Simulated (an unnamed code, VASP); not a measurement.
## Cross-check of N (N2) between VASP and the unnamed code

Aim: how closely do two programs agree when they are given the same cell, functional and k mesh? The structure shown is the end of the VASP relaxation below.

Method: plane waves, with VASP 6.6.1 beside it; single point at PBEsol, in the unnamed code.

## Step 1: Starting point

The cell holds 2 atoms: 2 N. Its edges and angles: a = 11.000 Å, b = 11.500 Å, c = 14.000 Å, α = 90.0°, β = 90.0°, γ = 90.0°. Vacuum lies along a, b and c.

Coordinates:

```xyz
2
Lattice="11.0000 0.0000 0.0000 0.0000 11.5000 0.0000 0.0000 0.0000 14.0000" Properties=species:S:1:pos:R:3
N     5.5000    5.7500    6.4421
N     5.5000    5.7500    7.5579
```

## Step 2: VASP: relaxation, PBEsol

This run makes the geometry at which the two programs are then compared.

Lines of VASP's logs that name or quote its potential files are left out.

INCAR

```
SYSTEM = N
PREC = Normal
ENCUT = 400
EDIFF = 1E-05
NELM = 120
ISMEAR = 0
SIGMA = 0.01
LREAL = Auto
ALGO = Fast
GGA = PS
NBANDS = 11
LORBIT = 11
LWAVE = .FALSE.
LCHARG = .FALSE.
NCORE = 8
LASPH = .TRUE.
IBRION = 2
NSW = 20
ISIF = 2
EDIFFG = -0.03
POTIM = 0.4
MAXMIX = 40
ISYM = 0
```

POSCAR

```
N
1.0
   11.0000000000      0.0000000000      0.0000000000
    0.0000000000     11.5000000000      0.0000000000
    0.0000000000      0.0000000000     14.0000000000
N
2
Direct
    0.5000000000      0.5000000000      0.4607142900
    0.5000000000      0.5000000000      0.5392857100
```

KPOINTS

```
Automatic mesh
0
Gamma
1 1 1
0 0 0
```

The projector-augmented-wave data sets are N (PBE family, release 64).

Started as:

```
> mpirun -np 8 vasp_gam
```

Numbers of over 12 decimals in the logs are rounded to 6 here.

What it wrote:

```text
[banner, memory and clock lines left out]
running    8 mpi-ranks, on    1 nodes
 distrk:  each k-point on    8 cores,    1 groups
 distr:  one band on    8 cores,    1 groups

 POSCAR found type information on POSCAR N
 POSCAR found :  1 types and       2 ions
|                                                                             |
|           W    W    AA    RRRRR   N    N  II  N    N   GGGG   !!!           |
|           W    W   A  A   R    R  NN   N  II  NN   N  G    G  !!!           |
|           W    W  A    A  R    R  N N  N  II  N N  N  G       !!!           |
|           W WW W  AAAAAA  RRRRR   N  N N  II  N  N N  G  GGG   !            |
|           WW  WW  A    A  R   R   N   NN  II  N   NN  G    G                |
|           W    W  A    A  R    R  N    N  II  N    N   GGGG   !!!           |
|                                                                             |
|     For optimal performance we recommend to set                             |
|       NCORE = 2 up to number-of-cores-per-socket                            |
|     NCORE specifies how many cores store one orbital (NPAR=cpu/NCORE).      |
|     This setting can greatly improve the performance of VASP for DFT.       |
|     The default, NCORE=1 might be grossly inefficient on modern             |
|     multi-core architectures or massively parallel machines. Do your        |
|     Unfortunately you need to use the default for GW and RPA                |
|     calculations (for HF NCORE is supported but not extensively tested      |
|     yet).                                                                   |
|                                                                             |

|                                                                             |
|               ----> ADVICE to this user running VASP <----                  |
|                                                                             |
|     You have a (more or less) 'small supercell' and for smaller cells       |
|     it is recommended to use the reciprocal-space projection scheme!        |
|     The real-space optimization is not efficient for small cells and it     |
|     is also less accurate ...                                               |
|     Therefore, set LREAL=.FALSE. in the INCAR file.                         |
|                                                                             |

|                                                                             |
|               ----> ADVICE to this user running VASP <----                  |
|                                                                             |
|     You enforced a specific xc type in the INCAR file but a different       |
|     [... a line on the potential file left out ...]
|     I HOPE YOU KNOW WHAT YOU ARE DOING!                                     |
|                                                                             |

 LDA part: xc-table for (Slater+PW92), standard interpolation
 POSCAR, INCAR and KPOINTS ok, starting setup
 FFT: planning ... GRIDC
 FFT: planning ... GRID_SOFT
 FFT: planning ... GRID
 WAVECAR not read
 entering main loop
       N       E                     dE             d eps       ncg     rms          rms(c)
DAV:   1     0.992230085106E+02    0.99223E+02   -0.21254E+03    30   0.391E+02
DAV:   2     0.104364843737E+02   -0.88787E+02   -0.88537E+02    44   0.739E+01
DAV:   3    -0.161948287209E+02   -0.26631E+02   -0.26593E+02    28   0.767E+01
DAV:   4    -0.178571171676E+02   -0.16623E+01   -0.16605E+01    38   0.239E+01
DAV:   5    -0.178582573124E+02   -0.11401E-02   -0.11401E-02    28   0.596E-01    0.803E+00
RMM:   6    -0.171745222503E+02    0.68374E+00   -0.81692E-01    22   0.586E+00    0.459E+00
RMM:   7    -0.170198133551E+02    0.15471E+00   -0.11209E+00    22   0.664E+00    0.112E+00
RMM:   8    -0.170145833096E+02    0.52300E-02   -0.18975E-01    22   0.315E+00    0.437E-01
RMM:   9    -0.170089824780E+02    0.56008E-02   -0.20471E-02    22   0.110E+00    0.611E-02
RMM:  10    -0.170106048725E+02   -0.16224E-02   -0.71894E-03    22   0.520E-01    0.996E-02
RMM:  11    -0.170115149233E+02   -0.91005E-03   -0.10622E-03    22   0.250E-01    0.191E-02
RMM:  12    -0.170117846002E+02   -0.26968E-03   -0.17502E-04    22   0.861E-02    0.145E-02
RMM:  13    -0.170127741532E+02   -0.98955E-03   -0.15250E-04    21   0.631E-02    0.849E-03
RMM:  14    -0.170129710248E+02   -0.19687E-03   -0.86576E-05    21   0.350E-02    0.469E-03
RMM:  15    -0.170133072905E+02   -0.33627E-03   -0.71525E-05    21   0.400E-02    0.107E-02
RMM:  16    -0.170133289327E+02   -0.21642E-04   -0.18671E-05    18   0.248E-02    0.265E-03
RMM:  17    -0.170133791085E+02   -0.50176E-04   -0.91699E-06    17   0.172E-02    0.404E-03
RMM:  18    -0.170133871414E+02   -0.80329E-05   -0.86055E-07    16   0.615E-03
   1 F= -.17013387E+02 E0= -.17013387E+02  d E =-.170134E+02
[...]
2 F= -.15422229E+02 E0= -.15422229E+02  d E =0.159116E+01
[...]
3 F= -.17032853E+02 E0= -.17032853E+02  d E =-.194660E-01
 curvature:  -0.08 expect dE=-0.287E-03 dE for cont linesearch -0.287E-03
 ZBRENT: interpolating
 opt :   0.0799  next Energy=   -17.033004 (dE=-0.196E-01)
 bond charge predicted
       N       E                     dE             d eps       ncg     rms          rms(c)
DAV:   1    -0.170330254966E+02   -0.18070E-03   -0.49406E-03    30   0.578E-01    0.349E-02
RMM:   2    -0.170330070157E+02    0.18481E-04   -0.39014E-05    21   0.445E-02    0.219E-02
RMM:   3    -0.170330036207E+02    0.33951E-05   -0.28397E-05    20   0.323E-02
   4 F= -.17033004E+02 E0= -.17033004E+02  d E =-.196165E-01
 curvature:  -0.04 expect dE=-0.380E-06 dE for cont linesearch -0.380E-06
 trial: gam= 0.00000 g(F)=  0.951E-05 g(S)=  0.000E+00 ort =-0.218E-02 (trialstep = 0.816E+00)
 search vector abs. value=  0.951E-05
 reached required accuracy - stopping structural energy minimisation
```

Hardware: 8 MPI ranks of AMD EPYC 7R43 (Zen 3), shared host.

From OUTCAR (step 2):

```text
ion  position               nearest neighbor table
   1  0.500  0.500  0.461-   2 1.10
   2  0.500  0.500  0.539-   1 1.10

 Found      1 irreducible k-points:

   k-points           NKPTS =      1   k-points in BZ     NKDIM =      1   number of bands    NBANDS=     11

   dimension x,y,z NGX =    54 NGY =   56 NGZ =   70
   dimension x,y,z NGXF=   108 NGYF=  112 NGZF=  140

   ENCUT  =  400.0 eV  29.40 Ry    5.42 a.u.  17.94 18.75 22.83*2*pi/ulx,y,z

   NELECT =      10.0000    total number of electrons

 k-points in reciprocal lattice and weights: Automatic mesh
   0.00000000  0.00000000  0.00000000       1.000

 average (electrostatic) potential at core
       1 -76.0193       2 -76.0193

 E-fermi :  -9.9450

 k-point     1 :       0.0000    0.0000    0.0000
  band No.  band energies     occupation
      1     -28.0530      2.00000
      2     -13.4141      2.00000
      3     -11.4738      2.00000
      4     -11.4727      2.00000
      5     -10.0670      2.00000
      6      -2.0712      0.00000
      7      -2.0701      0.00000
      8      -0.1562      0.00000
      9       0.6049      0.00000
     10       0.6144      0.00000
    ...

  Total       -1.0328858     -0.9935157     -1.2391891      0.0000045     -0.0000125     -0.0000080
  in kB       -0.9344248     -0.8988076     -1.1210619      0.0000040     -0.0000113     -0.0000072
  external PRESSURE =      -0.9847648 kB  Pullay stress =       0.0000000 kB

  energy-cutoff  :      400.00
  volume of cell :     1771.00
      direct lattice vectors                 reciprocal lattice vectors
    11.000000000  0.000000000  0.000000000     0.090909091  0.000000000  0.000000000
     0.000000000 11.500000000  0.000000000     0.000000000  0.086956522  0.000000000
     0.000000000  0.000000000 14.000000000     0.000000000  0.000000000  0.071428571

 POSITION                                       TOTAL-FORCE (eV/Angst)
 -----------------------------------------------------------------------------------
      5.50000      5.75000      6.44215        -0.000003     -0.000007      0.011101
      5.50000      5.75000      7.55785         0.000003      0.000007     -0.011101
 -----------------------------------------------------------------------------------
    total drift:                               -0.000006      0.000007     -0.000067

  FREE ENERGIE OF THE ION-ELECTRON SYSTEM (eV)
  ---------------------------------------------------
  free  energy   TOTEN  =       -17.0330036207 eV

  energy  without entropy=      -17.0330036207  energy(sigma->0) =      -17.03300362

 reached required accuracy - stopping structural energy minimisation

 total charge
# of ion       s       p       d       tot
------------------------------------------
    1        1.381   2.412   0.000   3.794
    2        1.381   2.412   0.000   3.794
--------------------------------------------------
tot          2.763   4.825   0.000   7.587
```

## Step 3: unnamed code: single point, PBEsol

The unnamed code runs on its default PAW (the set named soft_2) files.

The same cell, functional, mesh and smearing now go to the unnamed code, which takes its cutoff from its data sets.

input.yaml

```yaml
crystal:
  lattice:
    - [11.0, 0.0, 0.0]
    - [0.0, 11.5, 0.0]
    - [0.0, 0.0, 14.0]
  atoms:
    - { symbol: "N", position: [0.5, 0.5, 0.46015339] }
    - { symbol: "N", position: [0.5, 0.5, 0.53984661] }
hamiltonian:
  xc: pbesol
  pseudopotentials: { kind: paw }
kpoints:
  mp_grid: { grid: [1, 1, 1] }
scf:
  occupations: { method: gaussian, width: 0.01 }
  n_extra_bands: 4
output:
  forces: true
  eigenvalues: true
```

Started as:

```
> dft run input.yaml --threads 16 --pin off --max-ram 36864MiB --backend cpu --events-out ev --progress --plain --runs-dir out
```

What it wrote:

```text
scf.n_extra_bands = 4 over 5 filled bands (N_el = 10.0): the run solves 9 bands
Engine: dft, x86_64-unknown-linux-gnu
Pseudopotentials: kind: paw
Pseudopotential: N, paw, valence charge 5, recommended cutoff 420 eV (normal), N.paw
Functional definition: PBEsol
  exchange = pbesol_x
  correlation = pbesol_c
Crystal: 2 atoms, lattice volume = 1771.000 Å³
Basis set: ecut = 420 eV, 34701 PW (Γ), exchange–correlation on 150×160×192 points (8 copies of the dense FFT grid, shifted against one another)
Bands: 9, of which v1, the nominal top of the filled ones, is band 5 counted from 1 (4 counted from 0)
Symmetry: 8 space group operations
Space group: Pmmm (ITA 47), of the structure as read, at distance tolerance 1.2e-4 Å
k-points: 1
Non-local potential: N, projectors of the file, l = 0: 2, l = 1: 2, l = 2: 1
PAW form: soft (Blöchl's): semilocal exchange-correlation on the pseudo side does not see the compensation charge
PAW frozen core: N, regenerated for the run's functional, and the local potential with it (the file was generated under x = pbe(κ = 0.804, μ = 0.219515), c = pbe(β = 0.066725))
PAW one-centre angular grid: N, 110 points (default); XC on 64 Gauss nodes
Initial density: superposition of atomic densities (neutral atoms: chi_scale 0, normalization atom), corrected by the library's trained network
Initial wavefunctions: pseudopotential atomic-orbital guess
Functional: x = pbesol(κ = 0.804, μ = 0.123457), c = pbesol(β = 0.046)
SCF iter   1: F=—  HF=-756.910552 eV  |F-HF|=—  |Δ(HF+E_count)|=         —  Δρ=1.29e-3  dr2=2.41e-2  ethr=1.77e-3  ⟨swp⟩=5.0  Hψ=60  notcnv=0
preconditioner: auto → Resta (q_TF=auto, 1.151 Å⁻¹)  ε∞=1.1  [insulator: Δε(μ)=8.054 eV  Ē_g=10.457 eV  σ=0.010 eV  W_gap=1.00  n_scr=40 (ndim 8)  ℏωp=2.5 eV  f_vac=0.959  D(μ)=0.00/eV (n_scr^D=0)  ε∞_Penn≈1.1  vacuum switching on, ρ_ref=7.9e-3 e/Å³]
SCF iter   2: F=—  HF=-756.917203 eV  |F-HF|=—  |Δ(HF+E_count)|=   6.65e-3  Δρ=4.07e-4  dr2=1.45e-3  ethr=2.41e-4  ⟨swp⟩=3.0  Hψ=27  notcnv=0
SCF iter   3: F=—  HF=-756.924841 eV  |F-HF|=—  |Δ(HF+E_count)|=   7.64e-3  Δρ=1.43e-4  dr2=2.08e-4  ethr=1.45e-5  ⟨swp⟩=5.0  Hψ=22  notcnv=0
SCF iter   4: F=—  HF=-756.927131 eV  |F-HF|=—  |Δ(HF+E_count)|=   2.29e-3  Δρ=1.89e-5  dr2=3.42e-6  ethr=2.08e-6  ⟨swp⟩=6.0  Hψ=26  notcnv=0
SCF iter   5: F=—  HF=-756.927108 eV  |F-HF|=—  |Δ(HF+E_count)|=   2.29e-5  Δρ=4.50e-6  dr2=2.05e-7  ethr=3.42e-8  ⟨swp⟩=3.0  Hψ=20  notcnv=0
SCF iter   6: F=-756.927108 eV  HF=-756.927108 eV  |F-HF|=2.13e-8  |Δ(HF+E_count)|=   9.73e-8  Δρ=9.67e-7  dr2=9.40e-9  ethr=1.00e-9  ⟨swp⟩=9.0  Hψ=57  notcnv=0
SCF 1 converged in 6 iterations: F = -756.927108 eV  dr2 = 9.40e-9
  greatest PAW one-centre occupation: 0.854 electrons in one spin orbital (limit 2), on the N atom at site 1 (counted from 0), in its partial waves of l = 0
SCF converged after 6 iterations
Free energy (F): -756.927108 eV
Harris-Foulkes:  -756.927108 eV  (|F-HF|=2.13e-8)
Internal energy: -756.927108 eV  (E = F + TS)
E sigma→0 (E₀):  -756.927108 eV
Fermi energy:    -6.067476 eV
--- Per-component energies (eV) ---
  E_band       = -148.197337
  E_kinetic    = 248.854394
  E_local      = -1490.563624  (includes V_loc(G=0)·N_el)
  E_nonlocal   = 95.855258
  E_hartree    = 589.882364
  E_xc         = -113.104564
  E_vxc        = -143.777893  (∫ρ·V_xc dr)
  E_paw        = -244.824233  (= ΣΔE_a)
  E_vpaw       = -38.332751  (= ΣTr[D̂ρ^β])
  E_aug_tail   = 0.000166  (compensation charges beyond the density's cutoff)
  E_ewald      = 156.916934
  E_core_change = 0.056198  (= ΣΔE_core)
  E_smearing   = -0.000000  (= −TS)
  E_closure    = -0.000000  (closes the sum)
  Σ components = -756.927108   (vs F -756.927108, Δ=0.00e0)
--- Forces (eV/Å), atoms counted from 1 ---
  atom   1  N      0.00000000     0.00000000     2.12387359
  atom   2  N      0.00000000     0.00000000    -2.12387359
  max |Σ_I F_I| component: 0.00e0 eV/Å
--- Band table (eV) ---
  k-point 0: bands = ["-27.7970", "-13.4187", "-11.3981", "-11.3980", "-10.0868", "-2.0482", "-2.0482", "-0.1163", "0.6396"]
```

The job ended after 0.65 s (16 threads of Intel Xeon 6975P-C (Granite Rapids), shared host; peak memory 0.92 GiB; 4.5 s of CPU time).

## Step 4: Side by side

Known differences besides the PAW data sets themselves: the cutoff is 420 eV in the unnamed code and 400 eV in VASP (PREC = Normal, projectors in real space); the unnamed code makes its cores anew for this functional, VASP keeps those of its PBE data sets. Total energies have different zeros and are not compared.

The two programs side by side:

| quantity | unnamed code | VASP | difference |
| --- | --- | --- | --- |
| gap on the k mesh (eV) | 8.039 | 7.996 | +0.043 |

At this near-relaxed geometry the largest component of a force difference is 2113 meV/Å.

## Step 5: Further runs

The difference is large enough to ask for its cause, so further runs change the set-up of one program at a time, as the table lists.

| run | r.m.s. force difference (meV/Å) |
| --- | --- |
| as above | 1220 |
| cores kept as stored, as VASP does, whose cores stay as stored | 1166 |
| unnamed code's larger PAW set (cutoff 900 eV) | 1208 |
| norm-conserving potentials (cutoff 1143 eV) | 1016 |

Wall times of the further runs, in the table's order: the unnamed code 0.65 s, the unnamed code 1.9 s and the unnamed code 1.8 s, on 16 threads of Intel Xeon 6975P-C (Granite Rapids), shared host.

## Step 6: Results

```yaml
r_m_s_force_difference_single_point_pbesol: 1220 meV/Å
difference_in_gap_on_the_k_mesh_single_point_pbesol: 0.043 eV
```

The r.m.s. force difference is 1220 meV/Å (single point, PBEsol), beyond the 12 meV/Å picked in this series as the mark of a large difference. For single point, PBEsol: no further run halves the r.m.s. force difference; only the unnamed code's side was varied, and the unnamed code's runs with other potentials lie closer to each other than to VASP, which for this quantity points to VASP's side; this was not tested here. Differences of this kind measure data sets and numerical settings, not the functional's error against experiment.

[Lines on the potential files, build, host, timing and source positions are cut from VASP's logs without a mark.]

[Logs are printed without paths, hosts, clocks, repeated set-up lines and the standing remarks that a program may print on its own settings, such as how far it seeks lower states.]

[Hosts, paths, dates, database ids (printed as entryN), source tags and the programs' standing remarks are cut or masked in the printed files.]
